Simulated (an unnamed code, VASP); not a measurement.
**Cross-check of GeSe (puckered GeSe monolayer) between VASP and the unnamed code**

Wanted: the spread between two codes on one cell, functional and k mesh. Of the first pair: The structure shown is the start of the unnamed-code relaxation below; VASP solves that cell, so the two are compared at the walk's first step.

Main program and level: unnamed code; plane waves, with VASP 6.6.1 beside it; PBE with D3(BJ).

## Step 1: The starting structure

The cell holds 4 atoms: 2 Ge and 2 Se. Cell: a = 4.260 Å, b = 3.980 Å, c = 36.196 Å, α = 90.0°, β = 90.0°, γ = 90.0°. Vacuum lies along c.

As a file:

```cif
data_structure
_symmetry_space_group_name_H-M 'P 1'
_symmetry_Int_Tables_number 1
_cell_length_a 4.2600
_cell_length_b 3.9800
_cell_length_c 36.1960
_cell_angle_alpha 90.000
_cell_angle_beta 90.000
_cell_angle_gamma 90.000
_cell_volume 613.70
loop_
_atom_site_label
_atom_site_type_symbol
_atom_site_fract_x
_atom_site_fract_y
_atom_site_fract_z
_atom_site_occupancy
Ge1 Ge 0.06000 0.00000 0.46414 1
Ge2 Ge 0.56000 0.50000 0.53586 1
Se3 Se 0.44000 0.50000 0.46690 1
Se4 Se 0.94000 0.00000 0.53310 1
```

## Step 2: unnamed code: relaxation, PBE with D3(BJ)

The unnamed code runs on its default PAW (the set named soft_2) files.

The two programs are compared at the cell with which this relaxation starts, whose forces are those of its first step.

Contents of input.yaml:

```yaml
crystal:
  lattice:
    - [4.26, 0.0, 0.0]
    - [0.0, 3.98, 0.0]
    - [0.0, 0.0, 36.1959999996]
  atoms:
    - { symbol: Ge, position: [0.06, 0.0, 0.4641396839] }
    - { symbol: Se, position: [0.44, 0.5, 0.4669024202] }
    - { symbol: Se, position: [0.94, 0.0, 0.5330975798] }
    - { symbol: Ge, position: [0.56, 0.5, 0.5358603161] }
  periodic: [true, true, false]
kpoints:
  mp_grid: { grid: [8, 8, 1] }
hamiltonian:
  xc: pbe
  dispersion: d3bj
scf:
  occupations: { method: fermi_dirac, width: 0.05 }
  convergence: { dr2_threshold: 1.0e-09 }
relax:
  f_tol: 0.004
  max_steps: 90
  cell: {}
output:
  write_potential: true
  write_density: true
  volumetric_format: npy
```

The run is started by

```console
$ dft run input.yaml --threads 4 --pin off --max-ram 16384MiB --backend cpu --events-out ev --progress --plain --runs-dir out
```

Numbers of over 12 decimals in the logs are rounded to 6 here.

The program printed:

```text
Warning: relax.cell: scf.convergence.dr2_threshold = 1e-9 eV is looser than the 2.52112678915e-10 eV advised for a relaxation that steers and ends on the stress (1e-10 eV for each atom of the cell: 4, times the square of relax.cell.stress_2d_tol = 0.05 N/m over 12.6 Å (the atoms' height at the walk's start and 5 Å past either face), 3.970e-2 GPa, over a crystal's default 0.05). What an SCF threshold leaves in a stress goes as its square root, and in the free energy as the threshold itself, and one threshold admits the most on a small cell: [figures from the program's tests cut] Set scf.convergence.dr2_threshold to 2.52112678915e-10 eV or tighter. [rest of the remark cut]
Engine: dft, x86_64-unknown-linux-gnu
Pseudopotentials: kind: paw
Pseudopotential: Ge, paw, valence charge 14, recommended cutoff 420 eV (normal), Ge.paw
Pseudopotential: Se, paw, valence charge 16, recommended cutoff 420 eV (normal), Se.paw
Functional definition: PBE
  parameter kappa = 0.804
  parameter beta = 0.066725
  exchange = pbe_x(kappa = kappa, mu = beta*pi^2/3)
  correlation = pbe_c(beta = beta)
Crystal: 4 atoms, lattice volume = 613.696 Å³
Basis set: ecut = 420 eV, 12031 PW (Γ), exchange–correlation on 60×54×486 points (8 copies of the dense FFT grid, shifted against one another)
Bands: 36, of which v1, the nominal top of the filled ones, is band 30 counted from 1 (29 counted from 0)
Symmetry: 4 space group operations
Space group: Pmn21 (ITA 31), of the structure as read, at distance tolerance 8.5e-5 Å
k-points: 25 of 64 (time reversal used)
Non-local potential: Ge, projectors of the file, l = 0: 2, l = 1: 2, l = 2: 3, l = 3: 1
Non-local potential: Se, projectors of the file, l = 0: 2, l = 1: 2, l = 2: 3, l = 3: 1
PAW form: soft (Blöchl's): semilocal exchange-correlation on the pseudo side does not see the compensation charge
PAW one-centre angular grid: Ge, 590 points (default); XC on 64 Gauss nodes
PAW one-centre angular grid: Se, 590 points (default); XC on 64 Gauss nodes
Initial density: superposition of atomic densities (neutral atoms: chi_scale 0, normalization atom), corrected by the library's trained network
Initial wavefunctions: pseudopotential atomic-orbital guess
Functional: x = pbe(κ = 0.804, μ = 0.219515), c = pbe(β = 0.066725)
SCF iter   1: F=—  HF=-19529.791946 eV  |F-HF|=—  |Δ(HF+E_count)|=         —  Δρ=8.82e-4  dr2=1.17e-2  ethr=1.77e-3  ⟨swp⟩=9.8  Hψ=4303  notcnv=0
preconditioner: auto → Resta (q_TF=auto, 1.852 Å⁻¹)  ε∞=1.6  [insulator: Δε(μ)=1.334 eV  Ē_g=9.029 eV  σ=0.050 eV  W_gap=1.00  n_scr=68 (ndim 8)  ℏωp=6.7 eV  f_vac=0.813  D(μ)=0.00/eV (n_scr^D=0)  ε∞_Penn≈1.6  vacuum switching on, ρ_ref=5.9e-3 e/Å³]
SCF iter   2: F=—  HF=-19529.786606 eV  |F-HF|=—  |Δ(HF+E_count)|=   5.34e-3  Δρ=4.08e-4  dr2=1.48e-3  ethr=1.95e-5  ⟨swp⟩=3.1  Hψ=1945  notcnv=0  defer=27
SCF iter   3: F=—  HF=-19529.786894 eV  |F-HF|=—  |Δ(HF+E_count)|=   2.88e-4  Δρ=1.30e-4  dr2=2.33e-4  ethr=2.47e-6  ⟨swp⟩=2.9  Hψ=1576  notcnv=0  defer=27
SCF iter   4: F=—  HF=-19529.786960 eV  |F-HF|=—  |Δ(HF+E_count)|=   6.58e-5  Δρ=3.95e-5  dr2=1.88e-5  ethr=3.89e-7  ⟨swp⟩=2.4  Hψ=1198  notcnv=0  defer=27
SCF iter   5: F=—  HF=-19529.786993 eV  |F-HF|=—  |Δ(HF+E_count)|=   3.26e-5  Δρ=1.46e-5  dr2=1.13e-6  ethr=3.14e-8  ⟨swp⟩=3.6  Hψ=1651  notcnv=0  defer=27
SCF iter   6: F=—  HF=-19529.787074 eV  |F-HF|=—  |Δ(HF+E_count)|=   8.09e-5  Δρ=5.62e-6  dr2=1.69e-7  ethr=1.88e-9  ⟨swp⟩=3.0  Hψ=1505  notcnv=0  defer=27
SCF iter   7: F=—  HF=-19529.787074 eV  |F-HF|=—  |Δ(HF+E_count)|=   2.40e-7  Δρ=9.77e-7  dr2=4.74e-9  ethr=2.81e-10  ⟨swp⟩=3.0  Hψ=1634  notcnv=0  defer=27
SCF iter   8: F=—  HF=-19529.787074 eV  |F-HF|=—  |Δ(HF+E_count)|=   1.50e-8  Δρ=3.11e-7  dr2=1.01e-9  ethr=1.67e-12  ⟨swp⟩=11.1  Hψ=6103  notcnv=0
SCF iter   9: F=-19529.787074 eV  HF=-19529.787074 eV  |F-HF|=2.83e-9  |Δ(HF+E_count)|=   2.22e-9  Δρ=1.04e-7  dr2=5.35e-11  ethr=1.67e-12  ⟨swp⟩=8.6  Hψ=4678  notcnv=0
SCF 1 converged in 9 iterations: F = -19529.787074 eV  dr2 = 5.35e-11
  greatest PAW one-centre occupation: 1.000 electrons in one spin orbital (limit 2), on the Se atom at site 2 (counted from 0), in its partial waves of l = 2
relax step   1: F+E_penalty+E_count = -19529.78707398 eV  Δ(F+E_penalty+E_count) = +0.000e0 eV  max|allowed force component| = 4.965e-1 eV/Å  Δτ_max = 0.0000 Å  P = +0.873 N/m  Ω = 613.696 Å³  fix = [c, alpha, beta]  reactions: c +0.000 N/m  (9 SCF iters, accepted)
[...]
relax step   6: F+E_penalty+E_count = -19529.86705049 eV  Δ(F+E_penalty+E_count) = -4.854e-4 eV  max|allowed force component| = 3.576e-3 eV/Å  Δτ_max = 0.0037 Å  P = +0.056 N/m  Ω = 607.923 Å³  energy of the carried Pulay correction = +1.050e-4 eV  fix = [c, alpha, beta]  reactions: c +0.000 N/m  (6 SCF iters, accepted)
[...]
relax step   7: F+E_penalty+E_count = -19529.86717857 eV  Δ(F+E_penalty+E_count) = -1.281e-4 eV  max|allowed force component| = 3.434e-4 eV/Å  Δτ_max = 0.0024 Å  P = +0.002 N/m  Ω = 608.427 Å³  energy of the carried Pulay correction = +9.580e-5 eV  fix = [c, alpha, beta]  reactions: c +0.000 N/m  (6 SCF iters, accepted)
[...]
relax step   8: F+E_penalty+E_count = -19529.86708725 eV  Δ(F+E_penalty+E_count) = +9.132e-5 eV  max|allowed force component| = 3.600e-4 eV/Å  Δτ_max = 0.0000 Å  P = +0.001 N/m  Ω = 608.427 Å³  fix = [c, alpha, beta]  reactions: c +0.000 N/m  stress off target by 1.14e-2 N/m on what of the cell is left free  SCF on the basis re-selected at this cell (its energy is not comparable with the rows above)  (4 SCF iters)
basis re-selected at this cell: Δ(F+E_penalty+E_count) = +9.132e-5 eV, ΔP = -0.000 N/m vs the last step (what re-selecting the basis moved, of the pressure what is left beyond the Pulay correction that the steps carried, after the strain that the cell walked since its last selection, with what the two solves' SCF thresholds leave and, on support functions, any second-order correction that the steps lacked; it is no m [...]
SCF converged after 4 iterations
Free energy (F): -19529.867087 eV
Harris-Foulkes:  -19529.867087 eV  (|F-HF|=1.09e-10)
Internal energy: -19529.867086 eV  (E = F + TS)
E sigma→0 (E₀):  -19529.867087 eV
Entropy (-TS):   -0.000001 eV (-0.000 meV/atom)
Fermi energy:    -3.921935 eV
--- Per-component energies (eV) ---
  E_band       = -1825.171694
  E_kinetic    = 454.187703
  E_local      = -155054.180172  (includes V_loc(G=0)·N_el)
  E_nonlocal   = -363.438528
  E_hartree    = 76815.122673
  E_xc         = -358.168738
  E_vxc        = -323.086394  (∫ρ·V_xc dr)
  E_paw        = -7851.955106  (= ΣΔE_a)
  E_vpaw       = -168.897614  (= ΣTr[D̂ρ^β])
  E_aug_tail   = -0.000618  (compensation charges beyond the density's cutoff)
  E_ewald      = 66829.507235
  E_disp       = -0.941535  (pairwise vdW)
  E_smearing   = -0.000001  (= −TS)
  E_closure    = -0.000000  (closes the sum)
  Σ components = -19529.867087   (vs F -19529.867087, Δ=0.00e0)
--- Forces (eV/Å), atoms counted from 1 ---
  atom   1  Ge     0.00024206     0.00000000    -0.00010226
  atom   2  Se    -0.00024155     0.00000000    -0.00036005
  atom   3  Se    -0.00024155     0.00000000     0.00036005
  atom   4  Ge     0.00024206     0.00000000     0.00010226
  max |Σ_I F_I| component: 1.03e-6 eV/Å
--- 2D stress c σ (N/m, compression-positive) ---
       -0.008571      -0.000000      -0.000000
       -0.000000       0.011419       0.000000
       -0.000000       0.000000       0.000000
  P = ½ c Tr σ = 0.0014 N/m
--- Band table (eV; the first three rows and the last of 25) ---
  k-point 0: bands = [... 26 lower, -7.7691, -6.3965, -6.3672, -5.2659, -2.9399, -1.7013, -1.0152, -0.4375, ... 2 higher]
  k-point 1: bands = [... 26 lower, -7.6430, -6.5137, -5.9807, -5.3130, -2.9173, -1.3448, -1.2710, -0.9481, ... 2 higher]
  k-point 2: bands = [... 26 lower, -7.3134, -6.4244, -5.5082, -5.4487, -2.7685, -2.4574, -1.9036, -1.1741, ... 2 higher]
  k-point 24: bands = [... 26 lower, -8.2511, -8.2511, -6.3668, -6.3668, -1.3297, -1.3297, 0.5774, 0.5774, ... 2 higher]
  the weakly bound empty levels are not read free of the cell's end (no_gap_told)
--- Relaxed structure (7 steps of the walk, 7 accepted, 1 SCFs on fresh bases) ---
  F+E_penalty+E_count = -19529.86708725 eV   max|allowed force component| = 3.600e-4 eV/Å   (the final SCF, on the basis selected at the relaxed cell)
  cell:  # Å, volume = 608.4274 Å³
    - [4.247048, 0, 0]
    - [0, 3.957865, 0]
    - [0, 0, 36.1959999996]
  atoms:
    - { symbol: Ge, position: [0.041662, 1.181286092068285e-18, 0.466480] }
    - { symbol: Se, position: [0.458338, 0.500000, 0.464198] }
    - { symbol: Se, position: [0.958338, 1.3653257936246345e-18, 0.535802] }
    - { symbol: Ge, position: [0.541662, 0.500000, 0.533520] }
```

Elapsed: 62 s, on 4 threads of AMD EPYC 7R13 (Zen 3), shared host; peak memory 1.2 GiB.

The column dr2 measures how far the density is from self-consistency, as an energy; F and HF (Harris–Foulkes) agree once it is small.

## Step 3: VASP: single point, PBE with D3(BJ), start cell, pair 1

The same cell, functional, mesh and smearing now go to VASP, with its own data sets.

Lines of VASP's logs that name or quote its potential files are left out.

Contents of INCAR:

```
SYSTEM = GeSe
PREC = Accurate
ENCUT = 410
EDIFF = 1E-06
NELM = 120
ISMEAR = -1
SIGMA = 0.05
LREAL = .FALSE.
ALGO = Normal
GGA = PE
IVDW = 12
NBANDS = 26
LORBIT = 11
LWAVE = .FALSE.
LCHARG = .FALSE.
ISIF = 2
LDIPOL = .TRUE.
IDIPOL = 3
DIPOL = 0.5 0.5 0.5
LVHAR = .TRUE.
LASPH = .TRUE.
GGA_COMPAT = .FALSE.
EFERMI = MIDGAP
NELMDL = -8
KPAR = 2
```

Contents of POSCAR:

```
GeSe
1.0
    4.2600000000      0.0000000000      0.0000000000
    0.0000000000      3.9800000000      0.0000000000
    0.0000000000      0.0000000000     36.1960000000
Ge Se
2 2
Direct
    0.0600000000      0.0000000000      0.4641396839
    0.5600000000      0.5000000000      0.5358603161
    0.4400000000      0.5000000000      0.4669024202
    0.9400000000      0.0000000000      0.5330975798
```

Contents of KPOINTS:

```
Automatic mesh
0
Gamma
8 8 1
0 0 0
```

The projector-augmented-wave data sets are Ge_d and Se (PBE family, release 64).

The run is started by

```console
$ mpirun -np 2 vasp_std
```

The program printed:

```text
[banner, memory and clock lines left out]
running    2 mpi-ranks, on    1 nodes
 distrk:  each k-point on    1 cores,    2 groups
 distr:  one band on    1 cores,    1 groups

 POSCAR found type information on POSCAR GeSe
 POSCAR found :  2 types and       4 ions
 LDA part: xc-table for (Slater+PW92), standard interpolation
 POSCAR, INCAR and KPOINTS ok, starting setup
 FFT: planning ... GRIDC
 FFT: planning ... GRID_SOFT
 FFT: planning ... GRID
 WAVECAR not read
 entering main loop
       N       E                     dE             d eps       ncg     rms          rms(c)
DAV:   1     0.257386488277E+03    0.25739E+03   -0.15853E+04  1548   0.116E+03
DAV:   2     0.209287821435E+02   -0.23646E+03   -0.23246E+03  1820   0.243E+02
DAV:   3    -0.158014266920E+02   -0.36730E+02   -0.36471E+02  1904   0.112E+02
DAV:   4    -0.169613919212E+02   -0.11600E+01   -0.11572E+01  1586   0.258E+01
DAV:   5    -0.170053415267E+02   -0.43950E-01   -0.43893E-01  1954   0.490E+00
DAV:   6    -0.170062212286E+02   -0.87970E-03   -0.87900E-03  1876   0.575E-01
DAV:   7    -0.170062541140E+02   -0.32885E-04   -0.32884E-04  1960   0.941E-02
DAV:   8    -0.170062546242E+02   -0.51025E-06   -0.51000E-06  1628   0.130E-02    0.489E+00
DAV:   9    -0.167811174045E+02    0.22514E+00   -0.57230E-01  1722   0.386E+00    0.307E+00
DAV:  10    -0.167563235050E+02    0.24794E-01   -0.19748E-01  1666   0.204E+00    0.636E-01
DAV:  11    -0.167493189510E+02    0.70046E-02   -0.27220E-02  1630   0.105E+00    0.177E-01
DAV:  12    -0.167471899691E+02    0.21290E-02   -0.36498E-03  1590   0.436E-01    0.746E-02
DAV:  13    -0.167467148130E+02    0.47516E-03   -0.38209E-04  1882   0.958E-02    0.448E-02
DAV:  14    -0.167459886569E+02    0.72616E-03   -0.90887E-04  1554   0.982E-02    0.220E-02
[...]
DAV:  19    -0.167470465032E+02   -0.83868E-04   -0.20532E-06  1350   0.917E-03    0.151E-03
DAV:  20    -0.167471152889E+02   -0.68786E-04   -0.27261E-06  1206   0.528E-03    0.105E-03
DAV:  21    -0.167471461363E+02   -0.30847E-04   -0.95376E-07  1144   0.314E-03    0.526E-04
DAV:  22    -0.167471580484E+02   -0.11912E-04   -0.29923E-07  1172   0.226E-03    0.333E-04
DAV:  23    -0.167471660574E+02   -0.80089E-05   -0.22157E-07  1062   0.144E-03    0.232E-04
DAV:  24    -0.167471682151E+02   -0.21577E-05   -0.46815E-08  1146   0.800E-04    0.121E-04
DAV:  25    -0.167471699324E+02   -0.17173E-05   -0.27456E-08  1056   0.673E-04    0.943E-05
DAV:  26    -0.167471701102E+02   -0.17777E-06   -0.20550E-09   884   0.392E-04
   1 F= -.17690080E+02 E0= -.17690079E+02  d E =-.162672E-06
```

Hardware: 2 MPI ranks of Intel Xeon Platinum 8488C (Sapphire Rapids), shared host.

(Continued in part 2 of 2.)

[Lines on the potential files, build, host, timing and source positions are cut from VASP's logs without a mark.]

[Logs are printed without paths, hosts, clocks, repeated set-up lines and the standing remarks that a program may print on its own settings, such as how far it seeks lower states.]

[Hosts, paths, dates, database ids (printed as entryN), source tags and the programs' standing remarks are cut or masked in the printed files.]

[VASP runs that did not converge can be left out without a line of their own.]
